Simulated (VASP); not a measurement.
# A slab model of MgSe (001), 3 units, part 3 of 3

Wanted: how MgSe (001), 3 units relaxes, and what it costs to take an electron out.

VASP 6.6.1; PBE; plane waves and PAW (Mg, Se).

So far. Step 2 (Relaxing the slab): The run ended after 4 ionic steps, 0.118 eV below its first step, once the forces on the free atoms met EDIFFG = -0.03. Step 3 (Potential and states of the slab): The vacuum level lies 5.40 eV above the highest filled level at the upper face; both faces agree, as the slab has next to no dipole.

## Step 4: The slab in a field, field -0.1

A field across the slab, with the atoms held, gives the electronic response: the dipole changes linearly with the field, and the energy has a linear term from the slab's own dipole and a quadratic one from its polarisability.

Contents of INCAR:

```
SYSTEM = MgSe
PREC = Normal
ENCUT = 300
EDIFF = 1E-06
NELM = 120
ISMEAR = 0
SIGMA = 0.05
LREAL = .FALSE.
ALGO = Fast
GGA = PE
NBANDS = 18
LORBIT = 11
LWAVE = .FALSE.
LCHARG = .FALSE.
KPAR = 2
IDIPOL = 3
LDIPOL = .TRUE.
DIPOL = 0.5 0.5 0.5
EFIELD = -0.1
LVHAR = .TRUE.
```

Contents of POSCAR:

```
MgSe
1.0
    3.8608030300      0.0000000000      0.0000000000
    0.0000000000      3.8608030300      0.0000000000
    0.0000000000      0.0000000000     23.4600000000
Mg Se
3 3
Direct
    0.5000000000      0.5000000000      0.3879121663
    0.0000000000      0.0000000000      0.5000000000
    0.5000000000      0.5000000000      0.6120878337
    0.0000000000      0.0000000000      0.3789018208
    0.5000000000      0.5000000000      0.5000000000
    0.0000000000      0.0000000000      0.6210981792
```

Contents of KPOINTS:

```
Automatic mesh
0
Gamma
8 8 1
0 0 0
```

Potentials, in the order of the species: Mg and Se (PBE family, release 64).

On the command line:

```sh
$ mpirun -np 2 vasp_std
```

The log of the run:

```text
[... set-up lines as in an earlier step ...]
 entering main loop
       N       E                     dE             d eps       ncg     rms          rms(c)
DAV:   1     0.121703880200E+03    0.12170E+03   -0.58404E+03   540   0.614E+02
DAV:   2    -0.486008246494E+01   -0.12656E+03   -0.12381E+03   780   0.141E+02
DAV:   3    -0.225825446500E+02   -0.17722E+02   -0.17651E+02   616   0.599E+01
DAV:   4    -0.231070070929E+02   -0.52446E+00   -0.52404E+00   762   0.128E+01
DAV:   5    -0.231150574855E+02   -0.80504E-02   -0.80487E-02   724   0.137E+00    0.530E+00
RMM:   6    -0.220486137795E+02    0.10664E+01   -0.14934E+00   581   0.466E+00    0.322E+00
RMM:   7    -0.218769355391E+02    0.17168E+00   -0.15012E+00   665   0.459E+00    0.153E+00
RMM:   8    -0.218772417324E+02   -0.30619E-03   -0.19520E-01   645   0.192E+00    0.510E-01
RMM:   9    -0.218666456326E+02    0.10596E-01   -0.30912E-02   696   0.784E-01    0.122E-01
RMM:  10    -0.218681317679E+02   -0.14861E-02   -0.11465E-02   677   0.411E-01    0.163E-01
RMM:  11    -0.218674277577E+02    0.70401E-03   -0.14036E-03   695   0.182E-01    0.431E-02
RMM:  12    -0.218677330140E+02   -0.30526E-03   -0.12058E-03   681   0.141E-01    0.347E-02
RMM:  13    -0.218678277214E+02   -0.94707E-04   -0.17315E-04   717   0.603E-02    0.229E-02
RMM:  14    -0.218680457999E+02   -0.21808E-03   -0.97961E-05   679   0.415E-02    0.598E-03
RMM:  15    -0.218681817978E+02   -0.13600E-03   -0.44591E-05   694   0.252E-02    0.589E-03
RMM:  16    -0.218682285896E+02   -0.46792E-04   -0.92223E-06   611   0.119E-02    0.246E-03
RMM:  17    -0.218682582281E+02   -0.29639E-04   -0.45790E-06   571   0.744E-03    0.236E-03
RMM:  18    -0.218682673380E+02   -0.91099E-05   -0.16354E-06   532   0.459E-03    0.137E-03
RMM:  19    -0.218682725299E+02   -0.51918E-05   -0.11051E-06   528   0.358E-03    0.471E-04
RMM:  20    -0.218682773403E+02   -0.48104E-05   -0.27981E-07   426   0.210E-03    0.759E-04
RMM:  21    -0.218682806706E+02   -0.33303E-05   -0.96727E-08   346   0.140E-03    0.347E-04
RMM:  22    -0.218682819914E+02   -0.13208E-05   -0.19398E-07   396   0.176E-03    0.495E-04
RMM:  23    -0.218682827152E+02   -0.72384E-06   -0.68777E-09   284   0.104E-03
   1 F= -.21868283E+02 E0= -.21868283E+02  d E =-.292170E-15
```

Elapsed: 9.2 s, on 2 MPI ranks of Intel Xeon 6975P-C (Granite Rapids), shared host; peak memory 0.34 GiB.

Parts of OUTCAR (step 4):

```text
The static configuration has the point symmetry D_4h.

 Found     15 irreducible k-points:

   NELECT =      24.0000    total number of electrons

 dipolmoment           0.000000      0.000000     -0.062645 electrons x Angstroem

 E-fermi :  -2.1782

 k-point     1 :       0.0000    0.0000    0.0000
  band No.  band energies     occupation
    ...
      8      -3.0399      2.00000
      9      -2.9562      2.00000
     10      -2.9562      2.00000
     11      -2.5081      2.00000
     12      -2.5081      2.00000
     13      -0.2247      0.00000
     14       0.4866      0.00000
     15       0.8238      0.00000
     16       2.0688      0.00000
     17       2.2600      0.00000
    ...

 k-point     2 :       0.1250    0.0000    0.0000
  band No.  band energies     occupation
    ...
      8      -3.6727      2.00000
      9      -3.1474      2.00000
     10      -2.8976      2.00000
     11      -2.6758      2.00000
     12      -2.4863      2.00000
     13       0.4245      0.00000
     14       0.9182      0.00000
     15       1.0669      0.00000
     16       2.4297      0.00000
     17       2.6696      0.00000
    ...

  Total       -1.5802258     -1.5802258      0.1057635      0.0000000      0.0000000     -0.0000000
  in kB       -7.2401312     -7.2401312      0.4845771      0.0000000      0.0000000     -0.0000000
  external PRESSURE =      -4.6652284 kB  Pullay stress =       0.0000000 kB

 POSITION                                       TOTAL-FORCE (eV/Angst)
 -----------------------------------------------------------------------------------
      1.93040      1.93040      9.10042         0.000000      0.000000      0.015707
      0.00000      0.00000     11.73000         0.000000     -0.000000      0.036441
      1.93040      1.93040     14.35958         0.000000      0.000000      0.047306
      0.00000      0.00000      8.88904         0.000000     -0.000000     -0.039585
      1.93040      1.93040     11.73000        -0.000000     -0.000000     -0.036027
      0.00000      0.00000     14.57096         0.000000     -0.000000     -0.023843
 -----------------------------------------------------------------------------------
    total drift:                               -0.000000     -0.000000     -0.000073

  FREE ENERGIE OF THE ION-ELECTRON SYSTEM (eV)
  ---------------------------------------------------
  free  energy   TOTEN  =       -21.8682827152 eV

  energy  without entropy=      -21.8682827152  energy(sigma->0) =      -21.86828272

 vacuum level on the upper side and lower side of the slab         3.694         2.202

 total charge
# of ion       s       p       d       tot
------------------------------------------
    1        0.145   0.112   0.029   0.286
    2        0.142   0.118   0.031   0.291
    3        0.144   0.112   0.029   0.286
    4        1.437   2.448   0.008   3.893
    5        1.434   2.517   0.013   3.964
    6        1.437   2.447   0.008   3.893
--------------------------------------------------
tot          4.739   7.755   0.120  12.613

[... 8 parts as in an earlier step ...]

[... 5 further parts left out ...]
```

This step gave:

```yaml
electronic_cycles: 23
fermi_energy: -2.178 eV
dipole_moment: 0, 0, -0.06265 e·Å
gap_on_the_k_mesh: 1.846 eV
least_direct_gap_on_the_k_mesh: 2.283 eV
```

Zero at the Fermi level. Planar average of the electrostatic potential against height:

height (Å), planar average of the electrostatic potential (eV) and a bar from the least value:
```
        0       5.13 #############################
        1       4.43 ###########################
        2       4.53 ###########################
        3       4.63 ############################
        4       4.73 ############################
        5       4.83 ############################
        6       4.92 ############################
        7       4.77 ############################
        8       1.36 #####################
        9      -9.66 
       10       1.49 ######################
       11      -2.10 ###############
       12      -9.03 #
       13       2.66 ########################
       14      -5.92 #######
       15      -6.06 #######
       16       4.33 ###########################
       17       5.22 #############################
       18       5.37 #############################
       19       5.47 #############################
       20       5.57 #############################
       21       5.67 ##############################
       22       5.77 ##############################
       23       5.87 ##############################
```

VASP counts the dipole in electrons times Å, so a positive number points the physical dipole along −c. A positive EFIELD is likewise a physical field along −c.

Energy at zero smearing: -21.86828 eV.

## Step 5: The slab in a field, field 0.1

Edit INCAR of step 4 so:

```diff
@@ -18,3 +18,3 @@
 DIPOL = 0.5 0.5 0.5
-EFIELD = -0.1
+EFIELD = 0.1
 LVHAR = .TRUE.
```

POSCAR is that of step 4.

KPOINTS is that of step 4.

On the command line:

```sh
$ mpirun -np 2 vasp_std
```

The log of the run:

```text
[... set-up lines as in an earlier step ...]
 entering main loop
       N       E                     dE             d eps       ncg     rms          rms(c)
DAV:   1     0.121905226163E+03    0.12191E+03   -0.58389E+03   540   0.614E+02
DAV:   2    -0.594219842808E+01   -0.12785E+03   -0.12476E+03   820   0.142E+02
DAV:   3    -0.226191185949E+02   -0.16677E+02   -0.16618E+02   604   0.589E+01
DAV:   4    -0.231071104487E+02   -0.48799E+00   -0.48749E+00   780   0.125E+01
DAV:   5    -0.231150604935E+02   -0.79500E-02   -0.79470E-02   724   0.135E+00    0.530E+00
RMM:   6    -0.220487500581E+02    0.10663E+01   -0.14880E+00   582   0.466E+00    0.322E+00
RMM:   7    -0.218769397131E+02    0.17181E+00   -0.14908E+00   667   0.458E+00    0.153E+00
RMM:   8    -0.218771383690E+02   -0.19866E-03   -0.19253E-01   649   0.191E+00    0.507E-01
RMM:   9    -0.218666795513E+02    0.10459E-01   -0.30435E-02   696   0.780E-01    0.122E-01
RMM:  10    -0.218681190859E+02   -0.14395E-02   -0.11048E-02   680   0.407E-01    0.161E-01
RMM:  11    -0.218674296566E+02    0.68943E-03   -0.13961E-03   695   0.181E-01    0.415E-02
RMM:  12    -0.218677252806E+02   -0.29562E-03   -0.10920E-03   678   0.136E-01    0.355E-02
RMM:  13    -0.218678282655E+02   -0.10298E-03   -0.16350E-04   713   0.592E-02    0.218E-02
RMM:  14    -0.218680604926E+02   -0.23223E-03   -0.93017E-05   679   0.408E-02    0.569E-03
RMM:  15    -0.218681834893E+02   -0.12300E-03   -0.40394E-05   690   0.240E-02    0.503E-03
RMM:  16    -0.218682342025E+02   -0.50713E-04   -0.97817E-06   612   0.120E-02    0.261E-03
RMM:  17    -0.218682586937E+02   -0.24491E-04   -0.37635E-06   553   0.661E-03    0.205E-03
RMM:  18    -0.218682691941E+02   -0.10500E-04   -0.21043E-06   542   0.494E-03    0.160E-03
RMM:  19    -0.218682724912E+02   -0.32972E-05   -0.10903E-06   516   0.375E-03    0.564E-04
RMM:  20    -0.218682782277E+02   -0.57365E-05   -0.23203E-07   416   0.198E-03    0.499E-04
RMM:  21    -0.218682808369E+02   -0.26092E-05   -0.57331E-08   322   0.126E-03    0.294E-04
RMM:  22    -0.218682823078E+02   -0.14709E-05   -0.88558E-08   344   0.147E-03    0.256E-04
RMM:  23    -0.218682830049E+02   -0.69707E-06   -0.12452E-08   294   0.113E-03
   1 F= -.21868283E+02 E0= -.21868283E+02  d E =-.627679E-15
```

It took 10 s on 2 MPI ranks; peak memory 0.33 GiB.

Parts of OUTCAR (step 5):

```text
   NELECT =      24.0000    total number of electrons

 dipolmoment           0.000000      0.000000      0.062643 electrons x Angstroem

 E-fermi :  -2.1816

 k-point     1 :       0.0000    0.0000    0.0000
  band No.  band energies     occupation
    ...
      8      -3.0399      2.00000
      9      -2.9562      2.00000
     10      -2.9562      2.00000
     11      -2.5081      2.00000
     12      -2.5081      2.00000
     13      -0.2247      0.00000
     14       0.4867      0.00000
     15       0.8238      0.00000
     16       2.0688      0.00000
     17       2.2581      0.00000
    ...

  Total       -1.5798308     -1.5798308      0.1062162      0.0000000     -0.0000000      0.0000000
  in kB       -7.2383215     -7.2383215      0.4866514      0.0000000     -0.0000000      0.0000000
  external PRESSURE =      -4.6633305 kB  Pullay stress =       0.0000000 kB

 POSITION                                       TOTAL-FORCE (eV/Angst)
 -----------------------------------------------------------------------------------
      1.93040      1.93040      9.10042        -0.000000      0.000000     -0.047319
      0.00000      0.00000     11.73000        -0.000000     -0.000000     -0.036452
      1.93040      1.93040     14.35958         0.000000     -0.000000     -0.015700
      0.00000      0.00000      8.88904        -0.000000     -0.000000      0.023666
      1.93040      1.93040     11.73000         0.000000     -0.000000      0.036008
      0.00000      0.00000     14.57096        -0.000000     -0.000000      0.039797
 -----------------------------------------------------------------------------------
    total drift:                               -0.000000     -0.000000      0.000101

  FREE ENERGIE OF THE ION-ELECTRON SYSTEM (eV)
  ---------------------------------------------------
  free  energy   TOTEN  =       -21.8682830049 eV

  energy  without entropy=      -21.8682830049  energy(sigma->0) =      -21.86828300

 vacuum level on the upper side and lower side of the slab         2.202         3.694

[... 9 parts as in an earlier step ...]

[... 8 further parts left out ...]
```

Numbers from this step:

| Quantity | Value |
| --- | --- |
| Fermi energy | -2.182 eV |
| dipole moment | 0, 0, 0.06264 e·Å |

Zero at the Fermi level. The planar average of the electrostatic potential by height:

| height (Å) | planar average of the electrostatic potential (eV) |
| --- | --- |
| 0 | 5.13 |
| 1 | 5.82 |
| 2 | 5.72 |
| 3 | 5.62 |
| 4 | 5.52 |
| 5 | 5.42 |
| 6 | 5.31 |
| 7 | 4.99 |
| 8 | 1.47 |
| 9 | -9.58 |
| 10 | 1.55 |
| 11 | -2.08 |
| 12 | -9.03 |
| 13 | 2.62 |
| 14 | -5.98 |
| 15 | -6.14 |
| 16 | 4.19 |
| 17 | 4.92 |
| 18 | 4.88 |
| 19 | 4.78 |
| 20 | 4.68 |
| 21 | 4.58 |
| 22 | 4.48 |
| 23 | 4.39 |

Energy at zero smearing: -21.86828 eV.

## Step 6: Derived quantities

This step: slab, PBE; plane waves and PAW (VASP 6.6.1).

This step runs nothing: it gathers the runs above.

This step gave:

* polarisability per area of the slab or monolayer: 0.6052 Å
* ionisation potential at the upper face: 5.398 eV

VASP counts both for electrons: a positive EFIELD is a field along -c, and a positive dipole, in electrons times A, points along -c. Field, by row:

| EFIELD (eV/Å) | dipole along z (e Å) | energy change (eV) |
| --- | --- | --- |
| -0.1 | -0.06265 | -0.003132 |
| 0 | 0 | 0 |
| 0.1 | 0.06264 | -0.003132 |

The polarisability is the slope of the dipole against the field, as a volume for each unit of area.

## Step 7: What came out

| Item | Value |
| --- | --- |
| ionisation potential of the clean slab | 5.40 eV |
| polarisability per area of the slab or monolayer | 0.605 Å |

What this shows: The ionisation potential is 5.40 eV at both faces. The atom that ends on top (Se) moved outwards by 0.11 Å, counted from the mean of all atoms. Semilocal band edges put the ionisation potential too low and the gap too small. The cell in the plane was kept as given and was not relaxed here. The slab has a gap, so the level below the vacuum is counted from the highest filled level.

[Lines on the potential files, build, host, timing and source positions are cut from VASP's logs without a mark.]

[Logs are printed without paths, hosts, clocks, repeated set-up lines and the standing remarks that a program may print on its own settings, such as how far it seeks lower states.]

[Hosts, paths, dates, database ids (printed as entryN), source tags and the programs' standing remarks are cut or masked in the printed files.]

[Runs that stopped without an error message from VASP are left out.]

[In band tables of VASP the shares of atoms and orbitals are scaled to a sum of 1 inside the atoms' spheres.]
